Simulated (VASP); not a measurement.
# YbY3 (Pm-3m) in VASP: single point with PBEsol

Aim: the single point of YbY3 with PBEsol.

Everything below comes from runs of VASP 6.6.1. Logs are shortened: lines on timing, memory, paths and dates and some standing lists are left out, and cuts for length are marked.

## Step 1: The cell of the first run

Symmetry: Pm-3m, No. 221, cubic system. The conventional cell has a = 4.973 Å, b = 4.973 Å, c = 4.973 Å, α = 90.00°, β = 90.00°, γ = 90.00°. Within 4.6 Å of Y (site symmetry 4/mmm) lie 8 Y at 3.52 Å and 4 Yb at 3.52 Å. Yb (site symmetry m-3m) has 12 Y at 3.52 Å within 4.6 Å.

## Step 2: Single point, PBEsol

INCAR reads:

```
SYSTEM = YbY3
PREC = Accurate
ENCUT = 520
EDIFF = 1E-6
ISMEAR = 1
SIGMA = 0.05
LREAL = .False.
LASPH = .True.
NELM = 100
ALGO = Normal
ISIF = 2
LWAVE = .False.
LCHARG = .False.
GGA = PS
NBANDS = 36
```

KPOINTS reads:

```
regular mesh
0
Gamma
  5 5 5
  0 0 0
```

POSCAR reads:

```
YbY3
1.0
    4.9730095962      0.0000000000      0.0000000000
    0.0000000000      4.9730095962      0.0000000000
    0.0000000000      0.0000000000      4.9730095962
Y Yb
3 1
Direct
    0.0000000000      0.0000000000      0.0000000000
    0.0000000000      0.5000000000      0.5000000000
    0.5000000000      0.0000000000      0.5000000000
    0.5000000000      0.5000000000      0.0000000000
```

Potentials or basis: VASP PAW PBE potentials, release 64 (Y_sv, Yb).

On the command line:

```console
$ cat potpaw_PBE.64/Y_sv/POTCAR potpaw_PBE.64/Yb/POTCAR > POTCAR
$ mpirun -np 1 vasp_std > vasp.out
```

OUTCAR:

```text
SYSTEM = YbY3
   PREC = Accurate
   ENCUT = 520
   EDIFF = 1E-6
   ISMEAR = 1
   LREAL = .False.
   LASPH = .True.
   NELM = 100
   ISIF = 2
   GGA = PS

 ion  position               nearest neighbor table
   1  0.000  0.000  0.000-   2 3.52   3 3.52   4 3.52   2 3.52   3 3.52   2 3.52   4 3.52   2 3.52
                             3 3.52   4 3.52   3 3.52   4 3.52
   2  0.000  0.500  0.500-   1 3.52   3 3.52   4 3.52   1 3.52   4 3.52   1 3.52   3 3.52   1 3.52
                             3 3.52   4 3.52   4 3.52   3 3.52
   3  0.500  0.000  0.500-   1 3.52   2 3.52   4 3.52   1 3.52   4 3.52   2 3.52   4 3.52   4 3.52
                             1 3.52   2 3.52   1 3.52   2 3.52
   4  0.500  0.500  0.000-   1 3.52   2 3.52   3 3.52   2 3.52   3 3.52   1 3.52   3 3.52   3 3.52
                             1 3.52   2 3.52   2 3.52   1 3.52

  LATTYP: Found a simple cubic cell.
 ALAT       =     4.9730095962

  Lattice vectors:

 A1 = (   4.9730095962,   0.0000000000,   0.0000000000)
 A2 = (   0.0000000000,   4.9730095962,   0.0000000000)
 A3 = (   0.0000000000,   0.0000000000,   4.9730095962)

Analysis of symmetry for initial positions (statically):
=====================================================================
 Subroutine PRICEL returns:
 Original cell was already a primitive cell.

 Routine SETGRP: Setting up the symmetry group for a
 simple cubic supercell.

 Subroutine GETGRP returns: Found 48 space group operations
 (whereof 16 operations were pure point group operations)
 out of a pool of 48 trial point group operations.

The static configuration has the point symmetry D_4h.
 The point group associated with its full space group is O_h .

Analysis of symmetry for dynamics (positions and initial velocities):
=====================================================================
 Subroutine PRICEL returns:
 Original cell was already a primitive cell.

 Routine SETGRP: Setting up the symmetry group for a
 simple cubic supercell.

 Subroutine GETGRP returns: Found 48 space group operations
 (whereof 16 operations were pure point group operations)
 out of a pool of 48 trial point group operations.

The dynamic configuration has the point symmetry D_4h.
 The point group associated with its full space group is O_h .

 Subroutine INISYM returns: Found 48 space group operations
 (whereof 16 operations are pure point group operations),
 and found     1 'primitive' translations

----------------------------------------------------------------------------------------

                                     Primitive cell

  volume of cell :     122.9866

  direct lattice vectors                    reciprocal lattice vectors
[... 81 lines left out ...]
   NFREE  =      0    steps in history (QN), initial steepest desc. (CG)
   ISIF   =      2    stress and relaxation
   ISYM   =      2    0-nonsym 1-usesym 2-fastsym
   POTIM  = 0.5000    time-step for ionic-motion
   TEBEG  =    0.0;   TEEND  =   0.0 temperature during run
   PSTRESS=    0.0 pullay stress
   NELECT =      57.0000    total number of electrons
   NUPDOWN=      -1.0000    fix difference up-down
   EMIN   =  10.00;   EMAX   =-10.00  energy-range for DOS
   EFERMI =   0.00;   METHOD = LEGACY
   ISMEAR =     1;   SIGMA  =   0.05  broadening in eV -4-tet -1-fermi 0-gaus
   EFERMI_NEDOS =   21; number of points for ismear=-14 and -15
   IALGO  =     38    algorithm
   IMIX   =      4    mixing-type and parameters
     AMIX     =   0.40;   BMIX     =  1.00
     AMIX_MAG =   1.60;   BMIX_MAG =  1.00
  volume/ion in A,a.u.               =      30.75       207.49
  Fermi-wavevector in a.u.,A,eV,Ry     =   1.266914  2.394120 21.838320  1.605071
  Thomas-Fermi vector in A             =   2.400090
   LORBIT       =      0    0 simple, 1 ext, 2 COOP (PROOUT), +10 PAW based schemes
   GGA     = PS    functional components
   LHFCALC =     F    Hartree Fock is set to
   AEXX    =    0.0000 exact exchange contribution
   IVDW    =     0    specifies the selected vdW correction
   LEPSILON=     F    determine dielectric tensor
   LRPA    =     F    only Hartree local field effects (RPA)
 non-spin polarized calculation
 Methfessel and Paxton  Order N= 1 SIGMA  =   0.05
  energy-cutoff  :      520.00
  volume of cell :      122.99
 maximum number of plane-waves:      3322
 NGX is ok and might be reduce to    40
   NGX = 19   NGY = 19   NGZ = 19

 number of electron      56.9999998 magnetization

 Free energy of the ion-electron system (eV)
  ---------------------------------------------------
  ext. energy  EPLUGINS =         0.00000000
  ---------------------------------------------------
  free energy    TOTEN  =       -24.25062770 eV

  energy without entropy =      -24.25084827  energy(sigma->0) =      -24.25070122

 E-fermi :   2.9733     XC(G=0):  -9.9192

 val. band max:        2.9635202904   @ k =   0.4000   0.2000   0.0000
 cond. band min:       3.0042241159   @ k =   0.4000   0.4000   0.0000
 fundamental gap:      0.0407038255
 Fermi energy:         2.9733405813

 k-point     1 :       0.0000    0.0000    0.0000
  band No.  band energies     occupation
      1     -48.5931      2.00000
      2     -39.5663      2.00000
      3     -39.4826      2.00000
      4     -39.4826      2.00000
      5     -20.9176      2.00000
      6     -20.9176      2.00000
[... 379 lines left out ...]
     35       4.7544      0.00000
     36       4.9429      0.00000

------------------------ aborting loop because EDIFF is reached ----------------------------------------

  FORCE on cell =-STRESS in cart. coord.  units (eV):
  Direction    XX          YY          ZZ          XY          YZ          ZX
  --------------------------------------------------------------------------------------
  -------------------------------------------------------------------------------------
  Total        0.1770311      0.1770311      0.1770311      0.0000000      0.0000000     -0.0000000
  in kB        2.3062286      2.3062286      2.3062286      0.0000000      0.0000000     -0.0000000
  external PRESSURE =       2.3062286 kB  Pullay stress =       0.0000000 kB

 VOLUME and BASIS-vectors are now :
 -----------------------------------------------------------------------------
  energy-cutoff  :      520.00
  volume of cell :      122.99
      direct lattice vectors                 reciprocal lattice vectors
     4.973009596  0.000000000  0.000000000     0.201085476  0.000000000  0.000000000
     0.000000000  4.973009596  0.000000000     0.000000000  0.201085476  0.000000000
     0.000000000  0.000000000  4.973009596     0.000000000  0.000000000  0.201085476

 POSITION                                       TOTAL-FORCE (eV/Angst)
 -----------------------------------------------------------------------------------
      0.00000      0.00000      0.00000         0.000000      0.000000      0.000000
      0.00000      2.48650      2.48650         0.000000      0.000000      0.000000
      2.48650      0.00000      2.48650         0.000000      0.000000      0.000000
      2.48650      2.48650      0.00000         0.000000      0.000000      0.000000
 -----------------------------------------------------------------------------------
    total drift:                               -0.000000     -0.000000     -0.000000

  FREE ENERGIE OF THE ION-ELECTRON SYSTEM (eV)
  ---------------------------------------------------
  free  energy   TOTEN  =       -24.2506276972 eV

  energy  without entropy=      -24.2508482716  energy(sigma->0) =      -24.25070122
```

OSZICAR:

```text
N       E                     dE             d eps       ncg     rms          rms(c)
DAV:   1     0.435103701487E+03    0.43510E+03   -0.23784E+04  1124   0.759E+03
DAV:   2     0.384670722401E+02   -0.39664E+03   -0.38715E+03  1096   0.122E+03
DAV:   3    -0.158700461561E+02   -0.54337E+02   -0.52913E+02  1248   0.189E+02
DAV:   4    -0.244009471038E+02   -0.85309E+01   -0.84251E+01  1440   0.450E+01
[... 37 lines left out ...]
DAV:  42    -0.242506393640E+02    0.10500E-04   -0.39462E-06   688   0.884E-02    0.423E-01
DAV:  43    -0.242506333719E+02    0.59921E-05   -0.63279E-06   908   0.720E-02    0.315E-01
DAV:  44    -0.242506300501E+02    0.33218E-05   -0.18554E-06   504   0.514E-02    0.228E-01
DAV:  45    -0.242506279611E+02    0.20890E-05   -0.44980E-06   764   0.504E-02    0.148E-01
DAV:  46    -0.242506276972E+02    0.26393E-06   -0.42408E-06   692   0.131E-02
   1 F= -.24250628E+02 E0= -.24250701E+02  d E =0.220574E-03
```

It took 90 s on 1 thread of Intel Xeon 6975P-C (Granite Rapids), shared host; peak memory 0.27 GiB.

What came out:

| Property | Result |
| --- | --- |
| Free energy | -24.2506 eV |
| Pressure | 0.2 GPa |

Caveat: the PAW data sets were made with another functional, which shifts forces and pressure a little; spin-orbit coupling is left out, which moves the levels of the heavy elements; without U or exact exchange the f levels are misplaced, which can shift volumes.
